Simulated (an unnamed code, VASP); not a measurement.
# AlSnPb: VASP beside the unnamed code

Aim: how closely do two programs agree when they are given the same cell, functional and k mesh? The cell is taken from a series of runs on this material, whose earlier steps may have relaxed, scaled, displaced or heated it; both programs get it as it stands.

Main program and level: unnamed code; plane waves, with VASP 6.6.1 beside it; PBEsol.

## (1) Set-up

Symmetry: P-6m2, No. 187, hexagonal system. The conventional cell has a = 4.153 Å, b = 4.153 Å, c = 4.671 Å, α = 90.00°, β = 90.00°, γ = 120.00°. Nearest to Pb lie 6 Sn at 3.35 Å and 6 Al at 3.35 Å. Sn has 3 Al at 2.40 Å and 6 Pb at 3.35 Å nearest. Nearest to Al lie 3 Sn at 2.40 Å and 6 Pb at 3.35 Å. Farther neighbours are not listed.

## (2) the unnamed code: relaxation of cell and atoms, PBEsol

The unnamed code runs on its PAW soft_1 files.

The relaxed volume is the usual yardstick between codes: in a stiff, nearly cubic crystal its relative difference is about their pressure difference at one cell divided by the bulk modulus.

Contents of input.yaml:

```yaml
crystal:
  lattice:
    - [4.153, 0.0, 0.0]
    - [-2.0765, 3.596603502, 0.0]
    - [0.0, 0.0, 4.671]
  atoms:
    - { symbol: Pb, position: [0.0, 0.0, 0.0] }
    - { symbol: Sn, position: [0.333333333, 0.666666667, 0.5] }
    - { symbol: Al, position: [0.666666667, 0.333333333, 0.5] }
kpoints:
  mp_grid: { grid: [7, 7, 6] }
scf:
  occupations: { method: fermi_dirac, width: 0.05 }
hamiltonian:
  xc: pbesol
  pseudopotentials: { kind: paw, paw: { folder: soft_1 }, xc_functional: pbe }
relax:
  f_tol: 0.015
  max_steps: 70
  cell: {}
output:
  forces: true
  stress: true
```

The run is started by

```
dft run input.yaml --threads 4 --pin off --max-ram 10240MiB --backend cpu --events-out ev --progress --plain --runs-dir out
```

Numbers of over 12 decimals in the logs are rounded to 6 here.

Output:

```text
Engine: dft, aarch64-unknown-linux-gnu
Pseudopotentials: kind: paw
Pseudopotential: Pb, paw, valence charge 14, recommended cutoff 420 eV (normal), soft_1/Pb.paw
Pseudopotential: Sn, paw, valence charge 14, recommended cutoff 420 eV (normal), soft_1/Sn.paw
Pseudopotential: Al, paw, valence charge 3, recommended cutoff 420 eV (normal), soft_1/Al.paw
Functional definition: PBEsol
  exchange = pbesol_x
  correlation = pbesol_c
Crystal: 3 atoms, lattice volume = 69.769 Å³
Basis set: ecut = 420 eV, 1353 PW (Γ), exchange–correlation on 60×60×64 points (8 copies of the dense FFT grid, shifted against one another)
Bands: 20, of which v1, the nominal top of the filled ones, is band 16 counted from 1 (15 counted from 0)
Symmetry: 12 space group operations
Space group: P-6m2 (ITA 187), of the structure as read, at distance tolerance 4.1e-5 Å
k-points: 32 of 294 (time reversal used)
Non-local potential: Pb, projectors of the file, l = 0: 2, l = 1: 2, l = 2: 2, l = 3: 1
Non-local potential: Sn, projectors of the file, l = 0: 2, l = 1: 2, l = 2: 2, l = 3: 1
Non-local potential: Al, projectors of the file, l = 0: 2, l = 1: 2, l = 2: 1
PAW form: soft (Blöchl's): semilocal exchange-correlation on the pseudo side does not see the compensation charge
PAW frozen core: Pb, regenerated for the run's functional, and the local potential with it (the file was generated under x = pbe(κ = 0.804, μ = 0.219515), c = pbe(β = 0.066725))
PAW frozen core: Sn, regenerated for the run's functional, and the local potential with it (the file was generated under x = pbe(κ = 0.804, μ = 0.219515), c = pbe(β = 0.066725))
PAW frozen core: Al, regenerated for the run's functional, and the local potential with it (the file was generated under x = pbe(κ = 0.804, μ = 0.219515), c = pbe(β = 0.066725))
PAW one-centre angular grid: Pb, 590 points (default); XC on 64 Gauss nodes
PAW one-centre angular grid: Sn, 590 points (default); XC on 64 Gauss nodes
PAW one-centre angular grid: Al, 110 points (default); XC on 64 Gauss nodes
Initial density: superposition of atomic densities (chi_scale 0.1, normalization cell, long waves kept (reshape's long-wave potential 0.00 eV rms))
Initial wavefunctions: pseudopotential atomic-orbital guess
Functional: x = pbesol(κ = 0.804, μ = 0.123457), c = pbesol(β = 0.046)
SCF iter   1: F=—  HF=-18231.114834 eV  |F-HF|=—  |Δ(HF+E_count)|=         —  Δρ=4.00e-2  dr2=3.05e0  ethr=3.10e-3  ⟨swp⟩=7.3  Hψ=3768  notcnv=0
preconditioner: auto → Kerker (q_TF=auto, 2.383 Å⁻¹)  [metal: Δε(μ)=0.061 eV  Ē_g=16.964 eV  σ=0.050 eV  W_gap=0.29  n_scr=20 (ndim 8)  ℏωp=24.8 eV  f_vac=0.000  D(μ)=1.09/eV (n_scr^D=2)]
SCF iter   2: F=—  HF=-18230.492345 eV  |F-HF|=—  |Δ(HF+E_count)|=   6.22e-1  Δρ=2.53e-2  dr2=1.35e0  ethr=3.10e-3  ⟨swp⟩=2.9  Hψ=1124  notcnv=0  defer=3
preconditioner: auto → Resta (q_TF=auto, 2.383 Å⁻¹)  ε∞=3.1  [insulator: Δε(μ)=0.150 eV  Ē_g=17.109 eV  σ=0.050 eV  W_gap=0.60  n_scr=20 (ndim 8)  ℏωp=24.8 eV  f_vac=0.000  D(μ)=0.92/eV (n_scr^D=2)  ε∞_Penn≈3.1]
SCF iter   3: F=—  HF=-18230.014523 eV  |F-HF|=—  |Δ(HF+E_count)|=   4.78e-1  Δρ=3.02e-3  dr2=5.10e-3  ethr=3.10e-3  ⟨swp⟩=3.3  Hψ=1093  notcnv=0  defer=3
SCF iter   4: F=—  HF=-18230.016208 eV  |F-HF|=—  |Δ(HF+E_count)|=   1.69e-3  Δρ=1.09e-3  dr2=8.00e-4  ethr=1.65e-5  ⟨swp⟩=2.1  Hψ=1514  notcnv=0  defer=3
SCF iter   5: F=—  HF=-18230.016038 eV  |F-HF|=—  |Δ(HF+E_count)|=   1.70e-4  Δρ=2.63e-4  dr2=4.06e-5  ethr=2.58e-6  ⟨swp⟩=2.0  Hψ=1128  notcnv=0  defer=3
SCF iter   6: F=—  HF=-18230.016036 eV  |F-HF|=—  |Δ(HF+E_count)|=   2.01e-6  Δρ=5.18e-5  dr2=1.71e-6  ethr=1.31e-7  ⟨swp⟩=2.2  Hψ=1098  notcnv=0  defer=2
SCF iter   7: F=—  HF=-18230.016036 eV  |F-HF|=—  |Δ(HF+E_count)|=   2.51e-9  Δρ=1.22e-5  dr2=1.07e-7  ethr=3.23e-10  ⟨swp⟩=5.4  Hψ=2582  notcnv=0
SCF iter   8: F=-18230.016036 eV  HF=-18230.016036 eV  |F-HF|=5.97e-10  |Δ(HF+E_count)|=   3.20e-9  Δρ=2.17e-6  dr2=3.54e-9  ethr=3.23e-10  ⟨swp⟩=4.8  Hψ=2144  notcnv=0
SCF 1 converged in 8 iterations: F = -18230.016036 eV  dr2 = 3.54e-9
  greatest PAW one-centre occupation: 0.991 electrons in one spin orbital (limit 2), on the Sn atom at site 1 (counted from 0), in its partial waves of l = 2
relax step   1: F+E_penalty+E_count = -18230.01603612 eV  Δ(F+E_penalty+E_count) = +0.000e0 eV  max|allowed force component| = 1.002e-16 eV/Å  Δτ_max = 0.0000 Å  P = +16.145 GPa  Ω = 69.769 Å³  (8 SCF iters, dr2 threshold 1.00e-7 eV, accepted)
[...]
relax step   8: F+E_penalty+E_count = -18230.92040916 eV  Δ(F+E_penalty+E_count) = -9.569e-6 eV  max|allowed force component| = 6.168e-17 eV/Å  Δτ_max = 0.0000 Å  P = +0.017 GPa  Ω = 79.334 Å³  energy of the carried Pulay correction = -1.109e-3 eV  (4 SCF iters, dr2 threshold 9.71e-9 eV, accepted)
[...]
relax step   9: F+E_penalty+E_count = -18230.92428280 eV  Δ(F+E_penalty+E_count) = -3.874e-3 eV  max|allowed force component| = 6.091e-17 eV/Å  Δτ_max = 0.0000 Å  P = +0.086 GPa  Ω = 79.334 Å³  stress off target by 1.42e-1 GPa  SCF on the basis re-selected at this cell (its energy is not comparable with the rows above)  (5 SCF iters)
[...]
relax step  10: F+E_penalty+E_count = -18230.92440523 eV  Δ(F+E_penalty+E_count) = -1.224e-4 eV  max|allowed force component| = 7.479e-17 eV/Å  Δτ_max = 0.0000 Å  P = -0.020 GPa  Ω = 79.401 Å³  energy of the carried Pulay correction = -7.046e-6 eV  (4 SCF iters, dr2 threshold 5.01e-8 eV, accepted)
[...]
relax step  11: F+E_penalty+E_count = -18230.92441405 eV  Δ(F+E_penalty+E_count) = -8.823e-6 eV  max|allowed force component| = 8.789e-17 eV/Å  Δτ_max = 0.0000 Å  P = -0.020 GPa  Ω = 79.401 Å³  stress off target by 2.23e-2 GPa  SCF on the basis re-selected at this cell (its energy is not comparable with the rows above)  (4 SCF iters)
basis re-selected at this cell: Δ(F+E_penalty+E_count) = -8.823e-6 eV, ΔP = -0.000 GPa vs the last step (what re-selecting the basis moved, of the pressure what is left beyond the Pulay correction that the steps carried, after the strain that the cell walked since its last selection, with what the two solves' SCF thresholds leave and, on support functions, any second-order correction that the steps lacked; it is no m [...]
SCF converged after 4 iterations
Free energy (F): -18230.924414 eV
Harris-Foulkes:  -18230.924414 eV  (|F-HF|=0.00e0)
Internal energy: -18230.914679 eV  (E = F + TS)
E sigma→0 (E₀):  -18230.919546 eV
Entropy (-TS):   -0.009735 eV (-3.245 meV/atom)
Fermi energy:    9.412823 eV
--- Per-component energies (eV) ---
  E_band       = -146.441519
  E_kinetic    = 482.470140
  E_local      = -2316.406431  (includes V_loc(G=0)·N_el)
  E_nonlocal   = 464.758292
  E_hartree    = 1033.456176
  E_xc         = -365.587187
  E_vxc        = -246.936055  (∫ρ·V_xc dr)
  E_paw        = -14995.365288  (= ΣΔE_a)
  E_vpaw       = -597.240234  (= ΣTr[D̂ρ^β])
  E_aug_tail   = 0.000279  (compensation charges beyond the density's cutoff)
  E_ewald      = -2534.606808
  E_core_change = 0.366149  (= ΣΔE_core)
  E_smearing   = -0.009735  (= −TS)
  E_closure    = 0.000000  (closes the sum)
  Σ components = -18230.924414   (vs F -18230.924414, Δ=0.00e0)
--- Forces (eV/Å), atoms counted from 1 ---
  atom   1  Pb    -0.00000000    -0.00000000    -0.00000000
  atom   2  Sn    -0.00000000     0.00000000     0.00000000
  atom   3  Al     0.00000000    -0.00000000    -0.00000000
  max |Σ_I F_I| component: 4.16e-17 eV/Å
--- Stress (GPa, compression-positive) ---
       -0.018852      -0.000000       0.000000
        0.000000      -0.018852       0.000000
        0.000000       0.000000      -0.022273
  P = ⅓ Tr σ = -0.0200 GPa (-0.200 kbar)
--- Relaxed structure (9 steps of the walk, 9 accepted, 2 SCFs on fresh bases) ---
  F+E_penalty+E_count = -18230.92441405 eV   max|allowed force component| = 8.789e-17 eV/Å   (the final SCF, on the basis selected at the relaxed cell)
  cell:  # Å, volume = 79.4010 Å³
    - [4.659797, 0, -1.997667902736407e-18]
    - [-2.329899, 4.035503, 9.988339513682031e-19]
    - [-2.246835245262173e-18, 0, 4.222416]
  atoms:
    - { symbol: Pb, position: [0, 0, 0] }
    - { symbol: Sn, position: [0.333333, 0.666667, 0.5] }
    - { symbol: Al, position: [0.666667, 0.333333, 0.5] }
```

Wall time 12 s (4 threads of Arm Neoverse V2, shared host); peak memory 0.43 GiB.

The column dr2 measures how far the density is from self-consistency, as an energy; F and HF (Harris–Foulkes) agree once it is small.

## (3) VASP: relaxation of cell and atoms, PBEsol

The same cell, functional, mesh and smearing now go to VASP, with its own data sets.

Lines of VASP's logs that name or quote its potential files are left out.

Contents of INCAR:

```
SYSTEM = AlSnPb
  ALGO = Normal
  EDIFF = 1E-6
  EDIFFG = -0.015
  ENCUT = 600
  GGA = PS
  IBRION = 2
  ISIF = 3
  ISMEAR = -1
  LASPH = .True.
  LCHARG = .False.
  LREAL = .False.
  LWAVE = .False.
  NELM = 80
  NSW = 90
  PREC = Accurate
  SIGMA = 0.05
```

Contents of POSCAR:

```
AlSnPb
1.0
    4.1530000000      0.0000000000      0.0000000000
   -2.0765000000      3.5966035020      0.0000000000
    0.0000000000      0.0000000000      4.6710000000
Pb Sn Al
1 1 1
Direct
    0.0000000000      0.0000000000      0.0000000000
    0.3333333330      0.6666666670      0.5000000000
    0.6666666670      0.3333333330      0.5000000000
```

Contents of KPOINTS:

```
k-points
0
Gamma
  7 7 6
  0 0 0
```

PAW data sets: Pb_d, Sn_d and Al (PBE family, release 64).

The run is started by

```
mpirun -np 1 vasp_std > vasp.out
```

Output:

```text
[banner, memory and clock lines left out]
POSCAR found type information on POSCAR PbSnAl
 POSCAR found :  3 types and       3 ions
|                                                                             |
|                                                                             |
|     You enforced a specific xc type in the INCAR file but a different       |
|     [... a line on the potential file left out ...]
|     I HOPE YOU KNOW WHAT YOU ARE DOING!                                     |
|                                                                             |

 LDA part: xc-table for (Slater+PW92), standard interpolation
 POSCAR, INCAR and KPOINTS ok, starting setup
 FFT: planning ... GRIDC
 FFT: planning ... GRID_SOFT
 FFT: planning ... GRID
 WAVECAR not read
 entering main loop
N       E                     dE             d eps       ncg     rms          rms(c)
DAV:   1     0.281906510453E+03    0.28191E+03   -0.16577E+04  1216   0.230E+03
DAV:   2     0.139160416563E+02   -0.26799E+03   -0.26322E+03  1222   0.507E+02
DAV:   3    -0.102414607481E+02   -0.24158E+02   -0.23410E+02  1411   0.163E+02
DAV:   4    -0.111830494222E+02   -0.94159E+00   -0.93415E+00  1400   0.338E+01
DAV:   5    -0.112289903517E+02   -0.45941E-01   -0.45924E-01  1772   0.723E+00    0.422E+00
DAV:   6    -0.108771375063E+02    0.35185E+00   -0.47413E-01  1466   0.677E+00    0.225E+00
DAV:   7    -0.108095038220E+02    0.67634E-01   -0.27137E-01  1664   0.401E+00    0.517E-01
DAV:   8    -0.108073967888E+02    0.21070E-02   -0.41282E-02  1402   0.205E+00    0.260E-01
DAV:   9    -0.108072646373E+02    0.13215E-03   -0.38418E-03  1520   0.570E-01    0.123E-01
DAV:  10    -0.108072581851E+02    0.64523E-05   -0.56078E-04  1419   0.223E-01    0.288E-02
DAV:  11    -0.108072477920E+02    0.10393E-04   -0.13520E-04  1644   0.127E-01    0.143E-02
DAV:  12    -0.108072464370E+02    0.13551E-05   -0.21041E-05  1396   0.495E-02    0.367E-03
DAV:  13    -0.108072459389E+02    0.49805E-06   -0.31066E-06  1203   0.230E-02
   1 F= -.10807246E+02 E0= -.10801429E+02  d E =-.108072E+02
[... from here on, the cycles between the ionic steps are left out ...]
   2 F= -.11397103E+02 E0= -.11392233E+02  d E =-.589858E+00
   3 F= -.11612839E+02 E0= -.11608738E+02  d E =-.805593E+00
   4 F= -.11656817E+02 E0= -.11653233E+02  d E =-.439783E-01
   5 F= -.11681466E+02 E0= -.11676225E+02  d E =-.686267E-01
   6 F= -.11707579E+02 E0= -.11702849E+02  d E =-.947395E-01
   7 F= -.11707445E+02 E0= -.11702722E+02  d E =-.946059E-01
   8 F= -.11708050E+02 E0= -.11703537E+02  d E =-.952110E-01
   9 F= -.11708381E+02 E0= -.11703231E+02  d E =-.331320E-03
       N       E                     dE             d eps       ncg     rms          rms(c)
DAV:   1    -0.117237856463E+02   -0.15404E-01   -0.43292E-01  1393   0.107E+01    0.633E-01
DAV:   2    -0.117117426597E+02    0.12043E-01   -0.28290E-02  1406   0.288E+00    0.278E-01
DAV:   3    -0.117092455476E+02    0.24971E-02   -0.88394E-03  1572   0.150E+00    0.584E-02
DAV:   4    -0.117091203560E+02    0.12519E-03   -0.64341E-04  1497   0.300E-01    0.198E-02
DAV:   5    -0.117091157212E+02    0.46347E-05   -0.50232E-05  1522   0.871E-02    0.107E-02
DAV:   6    -0.117091161350E+02   -0.41372E-06   -0.58641E-06  1247   0.197E-02
  10 F= -.11709116E+02 E0= -.11704322E+02  d E =-.106606E-02
[... lines that VASP prints between these steps are left out, but for these:]
 ZBRENT: increasing intervall
 ZBRENT: extrapolating
 ZBRENT: bracketing found
 ZBRENT: interpolating
 reached required accuracy - stopping structural energy minimisation
```

[end of part 1 of 2]

[Lines on the potential files, build, host, timing and source positions are cut from VASP's logs without a mark.]

[Logs are printed without paths, hosts, clocks, repeated set-up lines and the standing remarks that a program may print on its own settings, such as how far it seeks lower states.]

[Hosts, paths, dates, database ids (printed as entryN), source tags and the programs' standing remarks are cut or masked in the printed files.]

[VASP runs that did not converge can be left out without a line of their own.]
